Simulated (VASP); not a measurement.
# ErGa2 (P6/mmm) in VASP: single point with PBEsol

Aim: the single point of ErGa2 with PBEsol.

Everything below comes from runs of VASP 6.6.1. Logs are shortened: lines on timing, memory, paths and dates and some standing lists are left out, and cuts for length are marked.

## Step 1: The cell of the first run

The structure is hexagonal, space group P6/mmm (No. 191). Conventional cell: a = 4.383 Å, b = 4.383 Å, c = 3.569 Å, α = 90.00°, β = 90.00°, γ = 120.00°. Within 4.1 Å of Er (site symmetry 6/mmm) lie 12 Ga at 3.10 Å and 2 Er at 3.57 Å. Ga (site symmetry -6m2) has 3 Ga at 2.53 Å and 6 Er at 3.10 Å within 3.3 Å.

## Step 2: Single point, PBEsol, collinear spin, ferromagnetic start (19.80 Å³/atom)

File INCAR:

```
PREC = Accurate ; ENCUT = 520
EDIFF = 1E-6 ; ISMEAR = 0
SIGMA = 0.05 ; LREAL = False
LASPH = True ; NELM = 150
ALGO = Normal ; ISIF = 2
LWAVE = False ; LCHARG = False
ISPIN = 2 ; MAGMOM = 2.76 0 0
LORBIT = 11 ; LMAXMIX = 6
GGA = PS ; NBANDS = 35
```

File KPOINTS:

```
regular mesh
0
Gamma
  10 10 8
```

File POSCAR:

```
ErGa2
1.0
    4.3832783296      0.0000000000      0.0000000000
   -2.1916391648      3.7960303853      0.0000000000
    0.0000000000      0.0000000000      3.5694027341
Er Ga
1 2
Direct
    0.0000000000      0.0000000000      0.0000000000
    0.3333333333      0.6666666667      0.5000000000
    0.6666666667      0.3333333333      0.5000000000
```

Potentials or basis: VASP PAW PBE potentials, release 64 (Er, Ga_d).

On the command line:

```bash
cat potpaw_PBE.64/Er/POTCAR potpaw_PBE.64/Ga_d/POTCAR > POTCAR
mpirun -np 1 vasp_std > vasp.out
```

OUTCAR:

```text
PREC = Accurate
   ENCUT = 520
   EDIFF = 1E-6
   ISMEAR = 0
   LREAL = False
   LASPH = True
   NELM = 150
   ISIF = 2
   ISPIN = 2
   LORBIT = 11
   GGA = PS

 ion  position               nearest neighbor table
   1  0.000  0.000  0.000-   2 3.10   3 3.10   2 3.10   3 3.10   3 3.10   3 3.10   2 3.10   2 3.10
                             3 3.10   3 3.10   2 3.10   2 3.10
   2  0.333  0.667  0.500-   3 2.53   3 2.53   3 2.53   1 3.10   1 3.10   1 3.10   1 3.10   1 3.10
                             1 3.10
   3  0.667  0.333  0.500-   2 2.53   2 2.53   2 2.53   1 3.10   1 3.10   1 3.10   1 3.10   1 3.10
                             1 3.10

  LATTYP: Found a hexagonal cell.
 ALAT       =     4.3832783296
 C/A-ratio  =     0.8143226293

  Lattice vectors:

 A1 = (   4.3832783296,   0.0000000000,   0.0000000000)
 A2 = (  -2.1916391648,   3.7960303853,   0.0000000000)
 A3 = (   0.0000000000,   0.0000000000,   3.5694027341)

Analysis of symmetry for initial positions (statically):
=====================================================================
 Subroutine PRICEL returns:
 Original cell was already a primitive cell.

 Routine SETGRP: Setting up the symmetry group for a
 hexagonal supercell.

 Subroutine GETGRP returns: Found 24 space group operations
 (whereof 24 operations were pure point group operations)
 out of a pool of 24 trial point group operations.

The static configuration has the point symmetry D_6h.

Analysis of symmetry for dynamics (positions and initial velocities):
=====================================================================
 Subroutine PRICEL returns:
 Original cell was already a primitive cell.

 Routine SETGRP: Setting up the symmetry group for a
 hexagonal supercell.

 Subroutine GETGRP returns: Found 24 space group operations
 (whereof 24 operations were pure point group operations)
 out of a pool of 24 trial point group operations.

The dynamic configuration has the point symmetry D_6h.

Analysis of structural, dynamic, and magnetic symmetry:
=====================================================================
 Subroutine PRICEL returns:
 Original cell was already a primitive cell.

 Routine SETGRP: Setting up the symmetry group for a
 hexagonal supercell.

 Subroutine GETGRP returns: Found 24 space group operations
 (whereof 24 operations were pure point group operations)
 out of a pool of 24 trial point group operations.

The overall configuration has the point symmetry D_6h.

 Subroutine INISYM returns: Found 24 space group operations
 (whereof 24 operations are pure point group operations),
 and found     1 'primitive' translations

----------------------------------------------------------------------------------------

                                     Primitive cell

  volume of cell :      59.3915

  direct lattice vectors                    reciprocal lattice vectors
     4.383278330  0.000000000  0.000000000     0.228139745  0.131716543  0.000000000
    -2.191639165  3.796030385  0.000000000     0.000000000  0.263433086  0.000000000
     0.000000000  0.000000000  3.569402734     0.000000000  0.000000000  0.280158916

  length of vectors
     4.383278330  4.383278330  3.569402734     0.263433086  0.263433086  0.280158916

  position of ions in fractional coordinates (direct lattice)
     0.000000000  0.000000000  0.000000000
     0.333333333  0.666666667  0.500000000
     0.666666667  0.333333333  0.500000000

  ion indices of the primitive-cell ions
   primitive index   ion index
                 1           1
                 2           2
                 3           3

----------------------------------------------------------------------------------------

 KPOINTS: regular mesh

Automatic generation of k-mesh.
 Grid dimensions read from file:
 generate k-points for:   10   10    8

 Generating k-lattice:

  Cartesian coordinates                     Fractional coordinates (reciprocal lattice)
     0.022813974  0.013171654  0.000000000     0.100000000  0.000000000  0.000000000
     0.000000000  0.026343309  0.000000000     0.000000000  0.100000000  0.000000000
     0.000000000  0.000000000  0.035019864     0.000000000  0.000000000  0.125000000

  Length of vectors
     0.026343309  0.026343309  0.035019864

  Shift w.r.t. Gamma in fractional coordinates (k-lattice)
     0.000000000  0.000000000  0.000000000

 Subroutine IBZKPT returns following result:
 ===========================================

 Found     70 irreducible k-points:

 Following reciprocal coordinates:
            Coordinates               Weight
  0.000000  0.000000  0.000000      1.000000
  0.100000  0.000000  0.000000      6.000000
  0.200000  0.000000  0.000000      6.000000
  0.300000  0.000000  0.000000      6.000000
  0.400000  0.000000  0.000000      6.000000
  0.500000  0.000000  0.000000      3.000000
[... 16 lines left out ...]
  0.300000  0.100000  0.125000     24.000000
  0.400000  0.100000  0.125000     24.000000
 [... further k-points ...]
   k-points           NKPTS =     70   k-points in BZ     NKDIM =     70   number of bands    NBANDS=     35
   number of dos      NEDOS =    301   number of ions     NIONS =      3
   total plane-waves  NPLWV =  36288
   dimension x,y,z NGX =    36 NGY =   36 NGZ =   28
   dimension x,y,z NGXF=    72 NGYF=   72 NGZF=   56
   ions per type =               1   2
   NGX,Y,Z   is equivalent  to a cutoff of  13.65, 13.65, 13.04 a.u.
   NGXF,Y,Z  is equivalent  to a cutoff of  27.31, 27.31, 26.08 a.u.
 SYSTEM =  unknown system
   PREC   = accura    normal or accurate (medium, high low for compatibility)
   ISTART =      0    job   : 0-new  1-cont  2-samecut
   ICHARG =      2    charge: 1-file 2-atom 10-const
   ISPIN  =      2    spin polarized calculation?
   LNONCOLLINEAR =      F non collinear calculations
   LSORBIT =      F    spin-orbit coupling
   LASPH  =      T    aspherical Exc in radial PAW
   ENCUT  =  520.0 eV  38.22 Ry    6.18 a.u.   8.15  8.15  6.64*2*pi/ulx,y,z
   NELM   =    150;   NELMIN=  2; NELMDL= -5     # of ELM steps
   EDIFF  = 0.1E-05   stopping-criterion for ELM
   LREAL  =      F    real-space projection
   EDIFFG = 0.1E-04   stopping-criterion for IOM
   NSW    =      0    number of steps for IOM
   IBRION =     -1    ionic relax: 0-MD 1-quasi-New 2-CG
   NFREE  =      0    steps in history (QN), initial steepest desc. (CG)
   ISIF   =      2    stress and relaxation
   ISYM   =      2    0-nonsym 1-usesym 2-fastsym
   POTIM  = 0.5000    time-step for ionic-motion
   TEBEG  =    0.0;   TEEND  =   0.0 temperature during run
   PSTRESS=    0.0 pullay stress
   NELECT =      48.0000    total number of electrons
   NUPDOWN=      -1.0000    fix difference up-down
   EMIN   =  10.00;   EMAX   =-10.00  energy-range for DOS
   EFERMI =   0.00;   METHOD = LEGACY
   ISMEAR =     0;   SIGMA  =   0.05  broadening in eV -4-tet -1-fermi 0-gaus
   EFERMI_NEDOS =   21; number of points for ismear=-14 and -15
   IALGO  =     38    algorithm
   IMIX   =      4    mixing-type and parameters
     AMIX     =   0.40;   BMIX     =  1.00
     AMIX_MAG =   1.60;   BMIX_MAG =  1.00
  volume/ion in A,a.u.               =      19.80       133.60
  Fermi-wavevector in a.u.,A,eV,Ry     =   1.524920  2.881682 31.638742  2.325382
  Thomas-Fermi vector in A             =   2.633161
   LORBIT       =     11    0 simple, 1 ext, 2 COOP (PROOUT), +10 PAW based schemes
   GGA     = PS    functional components
   LHFCALC =     F    Hartree Fock is set to
   AEXX    =    0.0000 exact exchange contribution
   IVDW    =     0    specifies the selected vdW correction
   LEPSILON=     F    determine dielectric tensor
   LRPA    =     F    only Hartree local field effects (RPA)
 spin polarized calculation
 Gauss-broadening in eV      SIGMA  =   0.05
  energy-cutoff  :      520.00
  volume of cell :       59.39
 maximum number of plane-waves:      1639
 NGX is ok and might be reduce to    36
   NGX = 17   NGY = 17   NGZ = 13

 number of electron      48.0000000 magnetization       2.4444027

 Free energy of the ion-electron system (eV)
  ---------------------------------------------------
  ext. energy  EPLUGINS =         0.00000000
  ---------------------------------------------------
  free energy    TOTEN  =       -13.95036960 eV

  energy without entropy =      -13.94341181  energy(sigma->0) =      -13.94689071

 E-fermi :   4.7081     XC(G=0): -11.4764

 val. band max:        4.7068154006   @ k =   0.0000   0.0000   0.0000
 cond. band min:       4.7131953846   @ k =   0.3000   0.3000   0.0000
 fundamental gap:      0.0063799840
 Fermi energy:         4.7081229765

 spin component 1

 k-point     1 :       0.0000    0.0000    0.0000
  band No.  band energies     occupation
      1     -44.5101      1.00000
      2     -18.5731      1.00000
      3     -18.5731      1.00000
      4     -18.4644      1.00000
      5     -10.1593      1.00000
      6     -10.0647      1.00000
[... 27 lines left out ...]
     34      11.6851      0.00000
     35      13.8398      0.00000
[... 843 lines left out ...]
      5     -10.2521      1.00000
      6     -10.1802      1.00000
[... 27 lines left out ...]
     34      14.1399      0.00000
     35      14.8131      0.00000

 [... further k-points ...]

 spin component 2

 k-point     1 :       0.0000    0.0000    0.0000
  band No.  band energies     occupation
      1     -43.4179      1.00000
      2     -17.8118      1.00000
      3     -17.8118      1.00000
      4     -17.7022      1.00000
      5     -10.1645      1.00000
      6     -10.0680      1.00000
[... 27 lines left out ...]
     34      11.9046      0.00000
     35      13.8083      0.00000
[... 843 lines left out ...]
      5     -10.2555      1.00000
      6     -10.1837      1.00000
[... 27 lines left out ...]
     34      14.2377      0.00000
     35      14.8815      0.00000

 [... further k-points ...]

------------------------ aborting loop because EDIFF is reached ----------------------------------------

  FORCE on cell =-STRESS in cart. coord.  units (eV):
  Direction    XX          YY          ZZ          XY          YZ          ZX
  --------------------------------------------------------------------------------------
  -------------------------------------------------------------------------------------
  Total       -0.4451999     -0.4451999     -0.4253175      0.0000000      0.0000000      0.0000000
  in kB      -12.0099549    -12.0099549    -11.4735962      0.0000000      0.0000000      0.0000000
  external PRESSURE =     -11.8311686 kB  Pullay stress =       0.0000000 kB

 VOLUME and BASIS-vectors are now :
 -----------------------------------------------------------------------------
  energy-cutoff  :      520.00
  volume of cell :       59.39
      direct lattice vectors                 reciprocal lattice vectors
     4.383278330  0.000000000  0.000000000     0.228139745  0.131716543  0.000000000
    -2.191639165  3.796030385  0.000000000     0.000000000  0.263433086  0.000000000
     0.000000000  0.000000000  3.569402734     0.000000000  0.000000000  0.280158916

 POSITION                                       TOTAL-FORCE (eV/Angst)
 -----------------------------------------------------------------------------------
      0.00000      0.00000      0.00000        -0.000000      0.000000      0.000000
     -0.00000      2.53069      1.78470         0.000000      0.000000      0.000000
      2.19164      1.26534      1.78470        -0.000000      0.000000      0.000000
 -----------------------------------------------------------------------------------
    total drift:                                0.000000      0.000000     -0.000000

  FREE ENERGIE OF THE ION-ELECTRON SYSTEM (eV)
  ---------------------------------------------------
  free  energy   TOTEN  =       -13.9503695973 eV

  energy  without entropy=      -13.9434118135  energy(sigma->0) =      -13.94689071

 total charge

# of ion       s       p       d       f       tot
--------------------------------------------------
    1        2.071   5.779   0.458  11.317  19.626
    2        0.913   0.843   9.953   0.000  11.710
    3        0.913   0.843   9.953   0.000  11.710
--------------------------------------------------
tot          3.898   7.466  20.364  11.317  43.045

 magnetization (x)

# of ion       s       p       d       f       tot
--------------------------------------------------
    1        0.000  -0.020   0.020   2.473   2.473
    2       -0.005  -0.006  -0.002   0.000  -0.013
    3       -0.005  -0.006  -0.002   0.000  -0.013
--------------------------------------------------
tot         -0.010  -0.032   0.016   2.473   2.446
```

It took 11 min on 1 thread of Intel Xeon Platinum 8488C (Sapphire Rapids), shared host; peak memory 0.39 GiB.

What came out:

```
Free energy                                           : -13.9504 eV
Pressure                                              : -1.2 GPa
Net moment                                            : 2.44 μB per cell
Site moments                                          : Er +2.47; Ga -0.01 μB
Valence electrons inside the program's atomic spheres : Er 19.63; Ga 11.71
```

Caveat: the magnetic or orbital state may not be the lowest; the PAW data sets were made with another functional, which shifts forces and pressure a little; spin-orbit coupling is left out, which moves the levels of the heavy elements; semilocal functionals describe open f shells poorly, which spoils levels, moments and volumes.
